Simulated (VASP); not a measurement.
# Cu5C2 in VASP: further runs

Aim: see how the results for Cu5C2 move with the level of theory and the settings. Levels: LDA, PBE, PBE+D3(BJ), PBE+D4, PBE+TS. Tasks: single point.

Everything below comes from runs of VASP 6.6.1. Logs are shortened: lines on timing, memory, paths and dates and some standing lists are left out, and cuts for length are marked.

## 1. The slab as given

The cell holds a slab with vacuum, 7 atoms: a = 2.556 Å, b = 2.556 Å, c = 25.348 Å, α = 90.00°, β = 90.00°, γ = 120.00°.

The cell was built by a generator and needn't be a form met in nature.

## 2. Single point, LDA

INCAR reads:

```
SYSTEM = Cu5C2
  PREC = Accurate
  ENCUT = 520
  EDIFF = 1E-6
  ISMEAR = -1
  SIGMA = 0.05
  LREAL = .False.
  LASPH = .True.
  NELM = 100
  ALGO = Normal
  ISIF = 2
  LWAVE = .False.
  LCHARG = .False.
```

KPOINTS reads:

```
regular mesh
0
Gamma
  12 12 1
  0 0 0
```

POSCAR reads:

```
Cu5C2
1.0
    2.5560000000      0.0000000000      0.0000000000
   -1.2780000000      2.2135609321      0.0000000000
    0.0000000000      0.0000000000     25.3480000000
Cu C
5 2
Direct
    0.0000000000      0.0000000000      0.2564304876
    0.3333333333      0.6666666667      0.3387643996
    0.6666666667      0.3333333333      0.4210983115
    0.0000000000      0.0000000000      0.5034322234
    0.3333333333      0.6666666667      0.5857661354
    0.3333333333      0.6666666667      0.7435695124
    0.6666666667      0.3333333333      0.7435695124
```

Potentials or basis: VASP PAW LDA potentials, release 64 (Cu, C).

Command:

```console
> cat potpaw_LDA.64/Cu/POTCAR potpaw_LDA.64/C/POTCAR > POTCAR
> mpirun -np 1 vasp_std > vasp.out
```

OUTCAR:

```text
SYSTEM = Cu5C2
   PREC = Accurate
   ENCUT = 520
   EDIFF = 1E-6
   ISMEAR = -1
   LREAL = .False.
   LASPH = .True.
   NELM = 100
   ISIF = 2

 ion  position               nearest neighbor table
   1  0.000  0.000  0.256-   2 2.56   2 2.56   2 2.56
   2  0.333  0.667  0.339-   3 2.56   3 2.56   3 2.56   1 2.56   1 2.56   1 2.56
   3  0.667  0.333  0.421-   4 2.56   2 2.56   2 2.56   4 2.56   4 2.56   2 2.56
   4  0.000  0.000  0.503-   3 2.56   3 2.56   3 2.56   5 2.56   5 2.56   5 2.56
   5  0.333  0.667  0.586-   4 2.56   4 2.56   4 2.56
   6  0.333  0.667  0.744-   7 1.48   7 1.48   7 1.48
   7  0.667  0.333  0.744-   6 1.48   6 1.48   6 1.48

  LATTYP: Found a hexagonal cell.
 ALAT       =     2.5560000000
 C/A-ratio  =     9.9170579030

  Lattice vectors:

 A1 = (   2.5560000000,   0.0000000000,   0.0000000000)
 A2 = (  -1.2780000000,   2.2135609321,   0.0000000000)
 A3 = (   0.0000000000,   0.0000000000,  25.3480000000)

Analysis of symmetry for initial positions (statically):
=====================================================================
 Subroutine PRICEL returns:
 Original cell was already a primitive cell.

 Routine SETGRP: Setting up the symmetry group for a
 hexagonal supercell.

 Subroutine GETGRP returns: Found  6 space group operations
 (whereof  6 operations were pure point group operations)
 out of a pool of 24 trial point group operations.

The static configuration has the point symmetry C_3v.

Analysis of symmetry for dynamics (positions and initial velocities):
=====================================================================
 Subroutine PRICEL returns:
 Original cell was already a primitive cell.

 Routine SETGRP: Setting up the symmetry group for a
 hexagonal supercell.

 Subroutine GETGRP returns: Found  6 space group operations
 (whereof  6 operations were pure point group operations)
 out of a pool of 24 trial point group operations.

The dynamic configuration has the point symmetry C_3v.

 Subroutine INISYM returns: Found  6 space group operations
 (whereof  6 operations are pure point group operations),
 and found     1 'primitive' translations

----------------------------------------------------------------------------------------

                                     Primitive cell

  volume of cell :     143.4155
[... 94 lines left out ...]
   LREAL  =      F    real-space projection
   EDIFFG = 0.1E-04   stopping-criterion for IOM
   NSW    =      0    number of steps for IOM
   IBRION =     -1    ionic relax: 0-MD 1-quasi-New 2-CG
   NFREE  =      0    steps in history (QN), initial steepest desc. (CG)
   ISIF   =      2    stress and relaxation
   ISYM   =      2    0-nonsym 1-usesym 2-fastsym
   POTIM  = 0.5000    time-step for ionic-motion
   TEBEG  =    0.0;   TEEND  =   0.0 temperature during run
   PSTRESS=    0.0 pullay stress
   NELECT =      63.0000    total number of electrons
   NUPDOWN=      -1.0000    fix difference up-down
   EMIN   =  10.00;   EMAX   =-10.00  energy-range for DOS
   EFERMI =   0.00;   METHOD = LEGACY
   ISMEAR =    -1;   SIGMA  =   0.05  broadening in eV -4-tet -1-fermi 0-gaus
   EFERMI_NEDOS =   21; number of points for ismear=-14 and -15
   IALGO  =     38    algorithm
   IMIX   =      4    mixing-type and parameters
     AMIX     =   0.40;   BMIX     =  1.00
     AMIX_MAG =   1.60;   BMIX_MAG =  1.00
  volume/ion in A,a.u.               =      20.49       138.26
  Fermi-wavevector in a.u.,A,eV,Ry     =   1.244485  2.351736 21.071927  1.548743
  Thomas-Fermi vector in A             =   2.378750
   LORBIT       =      0    0 simple, 1 ext, 2 COOP (PROOUT), +10 PAW based schemes
   GGA     = CA    functional components
   LHFCALC =     F    Hartree Fock is set to
   AEXX    =    0.0000 exact exchange contribution
   IVDW    =     0    specifies the selected vdW correction
   LEPSILON=     F    determine dielectric tensor
   LRPA    =     F    only Hartree local field effects (RPA)
 non-spin polarized calculation
  energy-cutoff  :      520.00
  volume of cell :      143.42
 maximum number of plane-waves:      3899
 NGX is ok and might be reduce to    20
   NGX =  9   NGY =  9   NGZ = 95

 number of electron      62.9999991 magnetization

 Free energy of the ion-electron system (eV)
  ---------------------------------------------------
  ext. energy  EPLUGINS =         0.00000000
  ---------------------------------------------------
  free energy    TOTEN  =       -42.05008176 eV

  energy without entropy =      -42.03134757  energy(sigma->0) =      -42.04071466

 E-fermi :   1.2793     XC(G=0):  -7.5607

 val. band max:        1.2242437648   @ k =   0.1667   0.1667   0.0000
 cond. band min:       1.2856981004   @ k =   0.3333   0.3333   0.0000
 fundamental gap:      0.0614543355
 Fermi energy:         1.2793319607

 k-point     1 :       0.0000    0.0000    0.0000
  band No.  band energies     occupation
      1     -17.1680      2.00000
      2      -7.6884      2.00000
      3      -6.8446      2.00000
      4      -5.7086      2.00000
      5      -5.4772      2.00000
      6      -4.2869      2.00000
[... 749 lines left out ...]
     36       5.6776      0.00000
     37       6.6693      0.00000

------------------------ aborting loop because EDIFF is reached ----------------------------------------

  FORCE on cell =-STRESS in cart. coord.  units (eV):
  Direction    XX          YY          ZZ          XY          YZ          ZX
  --------------------------------------------------------------------------------------
  -------------------------------------------------------------------------------------
  Total      -10.9617591    -10.9617591     -4.4399073      0.0000000      0.0000000      0.0000000
  in kB     -122.4601560   -122.4601560    -49.6007747      0.0000000      0.0000000      0.0000000
  external PRESSURE =     -98.1736956 kB  Pullay stress =       0.0000000 kB

 VOLUME and BASIS-vectors are now :
 -----------------------------------------------------------------------------
  energy-cutoff  :      520.00
  volume of cell :      143.42
      direct lattice vectors                 reciprocal lattice vectors
     2.556000000  0.000000000  0.000000000     0.391236307  0.225880387  0.000000000
    -1.278000000  2.213560932  0.000000000     0.000000000  0.451760774  0.000000000
     0.000000000  0.000000000 25.348000000     0.000000000  0.000000000  0.039450844

 POSITION                                       TOTAL-FORCE (eV/Angst)
 -----------------------------------------------------------------------------------
      0.00000      0.00000      6.50000         0.000000      0.000000      0.493335
     -0.00000      1.47571      8.58700        -0.000000      0.000000      0.013587
      1.27800      0.73785     10.67400        -0.000000      0.000000      0.000885
      0.00000      0.00000     12.76100         0.000000     -0.000000     -0.014067
     -0.00000      1.47571     14.84800         0.000000     -0.000000     -0.445566
     -0.00000      1.47571     18.84800         0.000000      0.000000     -0.025892
      1.27800      0.73785     18.84800         0.000000     -0.000000     -0.022282
 -----------------------------------------------------------------------------------
    total drift:                                0.000000      0.000001     -0.001465

  FREE ENERGIE OF THE ION-ELECTRON SYSTEM (eV)
  ---------------------------------------------------
  free  energy   TOTEN  =       -42.0500817586 eV

  energy  without entropy=      -42.0313475683  energy(sigma->0) =      -42.04071466
```

OSZICAR:

```text
N       E                     dE             d eps       ncg     rms          rms(c)
DAV:   1     0.587336688685E+03    0.58734E+03   -0.27910E+04  1406   0.231E+03
DAV:   2     0.453340003484E+02   -0.54200E+03   -0.52446E+03  1406   0.461E+02
DAV:   3    -0.387441529338E+02   -0.84078E+02   -0.75633E+02  1961   0.223E+02
[... 20 lines left out ...]
DAV:  24    -0.420500534660E+02   -0.62051E-04   -0.11315E-05  1603   0.528E-02    0.684E-03
DAV:  25    -0.420500693601E+02   -0.15894E-04   -0.18286E-06  1064   0.333E-02    0.573E-03
DAV:  26    -0.420500778655E+02   -0.85054E-05   -0.24734E-06  1056   0.365E-02    0.156E-03
DAV:  27    -0.420500812372E+02   -0.33718E-05   -0.14465E-06   900   0.195E-02    0.170E-03
DAV:  28    -0.420500817586E+02   -0.52133E-06   -0.35458E-07   868   0.124E-02
   1 F= -.42050082E+02 E0= -.42040715E+02  d E =-.187342E-01
```

stdout:

```text
POSCAR found type information on POSCAR CuC
 POSCAR found :  2 types and       7 ions
 scaLAPACK will be used
 LDA part: xc-table for (Slater(with rela. corr.)+CA(PZ))
 , standard interpolation
 POSCAR, INCAR and KPOINTS ok, starting setup
 FFT: planning ... GRIDC
 FFT: planning ... GRID_SOFT
 FFT: planning ... GRID
 WAVECAR not read
 entering main loop
```

Wall time 3 min (1 thread of Intel Xeon Platinum 8488C (Sapphire Rapids), shared host); peak memory 0.25 GiB.

Results:

| Item | Value |
| --- | --- |
| Free energy | -42.0501 eV |
| Largest force | 0.493 eV/Å |
| Band gap on the k mesh | none (metal or under the smearing width) |

Forces on the atoms (eV/Å):
```
Cu   0.000  0.000  0.493
Cu   0.000  0.000  0.014
Cu   0.000  0.000  0.001
Cu   0.000  0.000 -0.014
Cu   0.000  0.000 -0.446
C    0.000  0.000 -0.026
C    0.000  0.000 -0.022
```

## 3. Single point, PBE

INCAR, as its differences from that of step 2:

```diff
@@ -13 +13,2 @@
   LCHARG = .False.
+  GGA = PE
```

KPOINTS is that of step 2.

POSCAR is that of step 2.

Potentials or basis: VASP PAW PBE potentials, release 64 (Cu, C).

Command:

```console
> cat potpaw_PBE.64/Cu/POTCAR potpaw_PBE.64/C/POTCAR > POTCAR
> mpirun -np 1 vasp_std > vasp.out
```

Run time: 3.1 min. Hardware: 1 thread of Intel Xeon Platinum 8488C (Sapphire Rapids), shared host; peak memory 0.29 GiB.

The run converged. Its results:

| Quantity | Value |
| --- | --- |
| Free energy | -36.0002 eV |
| Largest force | 0.009 eV/Å |
| Band gap on the k mesh | none (metal or under the smearing width) |

Forces in eV/Å, atoms in the order of the input:
```
Cu   0.000  0.000  0.002
Cu   0.000  0.000  0.008
Cu   0.000  0.000  0.002
Cu   0.000  0.000 -0.009
Cu   0.000  0.000 -0.008
C    0.000  0.000  0.001
C    0.000  0.000  0.004
```

Levels at points of the mesh, in eV from the Fermi level:
| k point | band 28 | band 29 | band 30 | band 31 | band 32 | band 33 | band 34 | band 35 | band 36 | band 37 |
| --- | --- | --- | --- | --- | --- | --- | --- | --- | --- | --- |
| (0.00, 0.00, 0.00) | -1.89 | -1.89 | -1.68 | -1.68 | -1.58 | -1.58 | -0.97 | -0.26 | 3.90 | 4.37 |
| (0.50, 0.00, 0.00) | -1.34 | -1.34 | -0.33 | 0.53 | 1.10 | 1.43 | 1.57 | 1.68 | 4.17 | 4.96 |

## 4. Single point, PBE+D3(BJ)

INCAR, as its differences from that of step 3:

```diff
@@ -14 +14,2 @@
   GGA = PE
+  IVDW = 12
```

KPOINTS is that of step 3.

POSCAR is that of step 3.

Command:

```console
> cat potpaw_PBE.64/Cu/POTCAR potpaw_PBE.64/C/POTCAR > POTCAR
> mpirun -np 1 vasp_std > vasp.out
```

Run time: 3.1 min. Hardware: 1 thread of Intel Xeon Platinum 8488C (Sapphire Rapids), shared host; peak memory 0.3 GiB.

It converged, with:

* Free energy: -38.5818 eV
* Largest force: 0.163 eV/Å
* Band gap on the k mesh: none (metal or under the smearing width)
* Dispersion energy per atom: -0.369 eV

Forces in eV/Å, atoms in the order of the input:
```
Cu   0.000  0.000  0.163
Cu   0.000  0.000  0.101
Cu   0.000  0.000  0.004
Cu   0.000  0.000 -0.089
Cu   0.000  0.000 -0.096
C    0.000  0.000 -0.043
C    0.000  0.000 -0.041
```

Levels at points of the mesh, in eV from the Fermi level:
```
           k point  band 29  band 30  band 31  band 32  band 33  band 34  band 35  band 36
(0.00, 0.00, 0.00)    -1.89    -1.68    -1.68    -1.58    -1.58    -0.97    -0.26     3.90
(0.50, 0.00, 0.00)    -1.34    -0.33     0.53     1.10     1.43     1.57     1.68     4.17
```

## 5. Single point, PBE+D4

INCAR, as its differences from that of step 4:

```diff
@@ -14,2 +14,2 @@
   GGA = PE
-  IVDW = 12
+  IVDW = 13
```

KPOINTS is that of step 4.

POSCAR is that of step 4.

Command:

```console
> cat potpaw_PBE.64/Cu/POTCAR potpaw_PBE.64/C/POTCAR > POTCAR
> mpirun -np 1 vasp_std > vasp.out
```

Wall time 3.1 min (1 thread of Intel Xeon Platinum 8488C (Sapphire Rapids), shared host); peak memory 0.29 GiB.

It converged, with:

```
Free energy                : -38.6038 eV
Largest force              : 0.161 eV/Å
Band gap on the k mesh     : none (metal or under the smearing width)
Dispersion energy per atom : -0.372 eV
```

Forces on the atoms (eV/Å):
```
Cu   0.000  0.000  0.161
Cu   0.000  0.000  0.085
Cu   0.000  0.000  0.001
Cu   0.000  0.000 -0.085
Cu   0.000  0.000 -0.088
C    0.000  0.000 -0.038
C    0.000  0.000 -0.036
```

Levels at points of the mesh, in eV from the Fermi level:
| k point | band 29 | band 30 | band 31 | band 32 | band 33 | band 34 | band 35 | band 36 |
| --- | --- | --- | --- | --- | --- | --- | --- | --- |
| (0.00, 0.00, 0.00) | -1.89 | -1.68 | -1.68 | -1.58 | -1.58 | -0.97 | -0.26 | 3.90 |
| (0.50, 0.00, 0.00) | -1.34 | -0.33 | 0.53 | 1.10 | 1.43 | 1.57 | 1.68 | 4.17 |

[end of part 1 of 2]
